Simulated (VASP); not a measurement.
These are PBE GGA with D3 dispersion (Becke-Johnson damping), VASP's PBE PAW potentials (set 64) (plane waves; VASP) values and carry that method's errors.

A VASP calculation is set up with these files.

**INCAR**
```
# general
SYSTEM =Sr
PREC   =Accurate
ENCUT  =520
LREAL  =.FALSE.
LASPH  =.TRUE.
ICHARG =11

# electronic loop
EDIFF  =1E-7
NELM   =100
ALGO   =Normal
LMAXMIX=4

# smearing
ISMEAR =0
SIGMA  =0.05

# functional
GGA    =PE
IVDW   =12

# output
LWAVE  =.FALSE.
LCHARG =.FALSE.
LORBIT =11
```

### POSCAR
```
Sr
2.9603920
  0.0000000000   0.9999999118   0.9999999118
  0.9999999118   0.0000000000   0.9999999118
  0.9999999118   0.9999999118   0.0000000000
Sr
1
Direct
  1.0000000000   0.0000000000   0.0000000000
```

**KPOINTS**
```
k-points along high-symmetry lines
15
Line-mode
Reciprocal
  0.000000   0.000000   0.000000 ! GAMMA
  0.500000   0.000000   0.500000 ! X

  0.500000   0.000000   0.500000 ! X
  0.625000   0.250000   0.625000 ! U

  0.375000   0.375000   0.750000 ! K
  0.000000   0.000000   0.000000 ! GAMMA

  0.000000   0.000000   0.000000 ! GAMMA
  0.500000   0.500000   0.500000 ! L

  0.500000   0.500000   0.500000 ! L
  0.500000   0.250000   0.750000 ! W

  0.500000   0.250000   0.750000 ! W
  0.500000   0.000000   0.500000 ! X
```

POTCAR, in this order: Sr_sv (PBE.64 set). Program: vasp_std. Read from the step before: CHGCAR.

The run wrote:

OSZICAR:
```
       N       E                     dE             d eps       ncg     rms          rms(c)
DAV:   1     0.360744122115E+02    0.36074E+02   -0.49414E+03  1620   0.958E+02
DAV:   2    -0.436329341482E+00   -0.36511E+02   -0.36104E+02  1800   0.163E+02
DAV:   3    -0.182189469006E+01   -0.13856E+01   -0.13784E+01  2428   0.267E+01
DAV:   4    -0.188090553675E+01   -0.59011E-01   -0.58854E-01  2455   0.447E+00
DAV:   5    -0.188193669527E+01   -0.10312E-02   -0.10308E-02  2509   0.338E-01
DAV:   6    -0.188194143404E+01   -0.47388E-05   -0.47359E-05  2305   0.218E-02
DAV:   7    -0.188194146139E+01   -0.27350E-07   -0.27293E-07  2468   0.157E-03
   1 F= -.20887493E+01 E0= -.20870499E+01  d E =-.339884E-02
```

**OUTCAR**
```
 val. band max:        1.8224947247   @ k =   0.5000   0.3571   0.6429

 cond. band min:       1.8363364544   @ k =   0.5000   0.3750   0.6250



 k-point     1 :       0.0000    0.0000    0.0000
  band No.  band energies     occupation
      1     -34.7166      2.00000
      2     -16.5932      2.00000
      3     -16.5932      2.00000
      4     -16.5932      2.00000
      5      -1.9455      2.00000
      6       4.1949      0.00000
      7       4.1949      0.00000
      8       4.1949      0.00000
      9       5.7561      0.00000

 k-point     2 :       0.0357    0.0000    0.0357
  band No.  band energies     occupation
      1     -34.7163      2.00000
      2     -16.5963      2.00000
      3     -16.5943      2.00000
      4     -16.5943      2.00000
      5      -1.9163      2.00000
      6       4.1482      0.00000
      7       4.2092      0.00000
      8       4.2092      0.00000
      9       5.7087      0.00000

 k-point     3 :       0.0714    0.0000    0.0714
  band No.  band energies     occupation
      1     -34.7154      2.00000
      2     -16.6053      2.00000
      3     -16.5976      2.00000
      4     -16.5976      2.00000
      5      -1.8293      2.00000
      6       4.0176      0.00000
      7       4.2524      0.00000
      8       4.2524      0.00000
      9       5.5452      0.00000

 k-point     4 :       0.1071    0.0000    0.1071
  band No.  band energies     occupation
      1     -34.7139      2.00000
      2     -16.6197      2.00000
      3     -16.6028      2.00000
      4     -16.6028      2.00000
      5      -1.6863      2.00000
      6       3.8262      0.00000
      7       4.3250      0.00000
      8       4.3250      0.00000
      9       5.2991      0.00000

 k-point     5 :       0.1429    0.0000    0.1429
  band No.  band energies     occupation
      1     -34.7120      2.00000
      2     -16.6385      2.00000
      3     -16.6097      2.00000
      4     -16.6097      2.00000
...
```

The density is held fixed in this step, so its total energy and stress have no physical meaning.

The compound is Sr in the fcc structure, a metal. The small difference between the two band edges printed above comes from the spacing of the k-points along the path and isn't a band gap. It was relaxed first, which changed the volume by -8 %.
